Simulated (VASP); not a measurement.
Bulk Si (diamond), without vacuum, strained as a (001) film would be: along one face diagonal of the cubic cell, with the in-plane axis at right angles to it held at its unstrained LDA length. The normal axis and ions are relaxed with LDA. Gaps from mBJ in VASP (PAW), over mesh and path in the film cell's folded zone.

```json
[
 {"strain (%)": "-1", "gap (eV)": "1.155"},
 {"strain (%)": "+1", "gap (eV)": "1.083"}
]
```

### Question
Take the line through the two rows and predict the gap at +2 %.

### Answer
The slope is -0.036 eV per cent, which gives 1.119 + (-0.036)(+2) = 1.05 eV. The run gave 0.98 eV, -0.07 eV from the line, so the dependence isn't linear over this range; another valley or band may have taken over.

The compound is Si in the diamond structure.
